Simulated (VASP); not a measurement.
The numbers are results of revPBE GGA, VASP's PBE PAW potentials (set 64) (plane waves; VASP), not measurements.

A VASP calculation is set up with these files.

File KPOINTS:
```
k-points along high-symmetry lines
10
Line-mode
Reciprocal
  0.000000   0.000000   0.000000 ! GAMMA
 -0.000000   0.000000   0.500000 ! X

 -0.000000   0.000000   0.500000 ! X
  0.250000   0.250000   0.250000 ! P

  0.250000   0.250000   0.250000 ! P
  0.000000   0.500000  -0.000000 ! N

  0.000000   0.500000  -0.000000 ! N
  0.000000   0.000000   0.000000 ! GAMMA

  0.000000   0.000000   0.000000 ! GAMMA
  0.500000   0.500000  -0.500000 ! M

  0.500000   0.500000  -0.500000 ! M
  0.357770   0.642230  -0.357770 ! S

 -0.357770   0.357770   0.357770 ! S_0
  0.000000   0.000000   0.000000 ! GAMMA

 -0.000000   0.000000   0.500000 ! X
 -0.215539   0.215539   0.500000 ! R

  0.500000   0.500000  -0.215539 ! G
  0.500000   0.500000  -0.500000 ! M
```

File POSCAR:
```
In
1.0
 -1.6605029740   1.6605029740   2.5637259837
  1.6605029740  -1.6605029740   2.5637259837
  1.6605029740   1.6605029740  -2.5637259837
In
1
Direct
  0.0000000000   0.0000000000   0.0000000000
```

**INCAR**
```
LREAL = .FALSE.   # projection in real space or not
LASPH = .TRUE.
SIGMA = 0.05   # width (eV)
ALGO = Normal   # blocked Davidson
LMAXMIX = 4   # l cut-off of mixed one-centre charges
EDIFF = 1E-7   # SCF stop (eV)
LWAVE = .FALSE.
SYSTEM = In
ICHARG = 11
GGA = RE
ENCUT = 520   # plane-wave cut-off (eV)
ISMEAR = 0   # Gaussian
NELM = 100   # most electronic steps
LCHARG = .FALSE.
PREC = Accurate
LORBIT = 11
```

POTCAR, in this order: In_d (PBE.64 set). Program: vasp_std. Read from the step before: CHGCAR.

Output of the run:

**OSZICAR**
```
       N       E                     dE             d eps       ncg     rms          rms(c)
DAV:   1     0.721556678447E+02    0.72156E+02   -0.65160E+03  1808   0.160E+03
DAV:   2     0.121733706468E+01   -0.70938E+02   -0.69886E+02  1842   0.285E+02
DAV:   3    -0.167450528837E+01   -0.28918E+01   -0.28798E+01  2206   0.667E+01
DAV:   4    -0.173263842749E+01   -0.58133E-01   -0.58118E-01  2380   0.928E+00
DAV:   5    -0.173481546620E+01   -0.21770E-02   -0.21769E-02  2260   0.142E+00
DAV:   6    -0.173491852233E+01   -0.10306E-03   -0.10305E-03  2486   0.248E-01
DAV:   7    -0.173491940162E+01   -0.87929E-06   -0.87972E-06  2306   0.266E-02
DAV:   8    -0.173491941422E+01   -0.12602E-07   -0.12047E-07  1848   0.310E-03
   1 F= -.17349194E+01 E0= -.17346633E+01  d E =-.512196E-03
```

**OUTCAR**
```
 val. band max:        5.8721034092   @ k =   0.1667   0.1667   0.3333

 cond. band min:       5.9324821706   @ k =   0.5000   0.5000  -0.2788



 k-point     1 :       0.0000    0.0000    0.0000
  band No.  band energies     occupation
      1      -7.9024      2.00000
      2      -7.8002      2.00000
      3      -7.8002      2.00000
      4      -7.7534      2.00000
      5      -7.6488      2.00000
      6      -2.2462      2.00000
      7      16.6635      0.00000
      8      16.6636      0.00000
      9      16.8116      0.00000
     10      18.1573      0.00000

 k-point     2 :       0.0000    0.0000    0.0556
  band No.  band energies     occupation
      1      -7.8909      2.00000
      2      -7.8060      2.00000
      3      -7.7941      2.00000
      4      -7.7500      2.00000
      5      -7.6536      2.00000
      6      -2.1566      2.00000
      7      16.0756      0.00000
      8      16.2613      0.00000
      9      16.3019      0.00000
     10      17.6465      0.00000

 k-point     3 :       0.0000    0.0000    0.1111
  band No.  band energies     occupation
      1      -7.8576      2.00000
      2      -7.8226      2.00000
      3      -7.7764      2.00000
      4      -7.7423      2.00000
      5      -7.6663      2.00000
      6      -1.8867      2.00000
      7      14.9522      0.00000
      8      15.1949      0.00000
      9      15.4817      0.00000
     10      16.7943      0.00000

 k-point     4 :       0.0000    0.0000    0.1667
  band No.  band energies     occupation
      1      -7.8480      2.00000
      2      -7.8057      2.00000
      3      -7.7487      2.00000
      4      -7.7422      2.00000
      5      -7.6765      2.00000
      6      -1.4344      2.00000
      7      13.7902      0.00000
      8      14.0891      0.00000
      9      14.5016      0.00000
     10      15.9922      0.00000

 k-point     5 :       0.0000    0.0000    0.2222
  band No.  band energies     occupation
...
```

The density is held fixed in this step, so its total energy and stress have no physical meaning. Unless said otherwise, spin-orbit coupling is left out, though it shifts the bands of the heavy elements here.

The crystal is In in the bct structure, a metal: the "val. band max" and "cond. band min" in the log are only the nearest filled and empty levels among the sampled k-points, not the edges of a gap. It was relaxed first, which changed the volume by +8 %.
